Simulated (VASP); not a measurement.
Input:

```
AlB2
1.0
    1.49891    -2.59619     0.00000
    1.49891     2.59619     0.00000
    0.00000     0.00000     3.27111
Al B
1 2
Direct
  0.00000   0.00000   0.00000
  0.35001   0.68335   0.50000
  0.66667   0.33333   0.50000
```

Calculation: PBEsol GGA, VASP's PBE PAW potentials (set 64) (plane waves; VASP 6.6.1). Settings: 600 eV cut-off, 12×12×10 Γ-centred mesh, first-order Methfessel-Paxton smearing of 0.10 eV, potentials Al B.

### Question
Which forces act on the atoms, in eV/Å?

### Answer

```tsv
atom	Fx	Fy	Fz
Al1	0.098	-0.006	0.000
B2	-0.974	-0.052	0.000
B3	0.876	0.058	0.000
```

### Question
Give the stress tensor in GPa (positive for a compressed cell).

### Answer

```
 1.08   1.49   0.00
 1.49   0.58   0.00
 0.00   0.00  -1.43
```
The pressure is its mean diagonal, 0.08 GPa.

The compound is AlB2 in the AlB2 type structure. This cell was strained or had an atom moved on purpose. The electron count is odd and the run is not spin-polarised, which forces a metal.
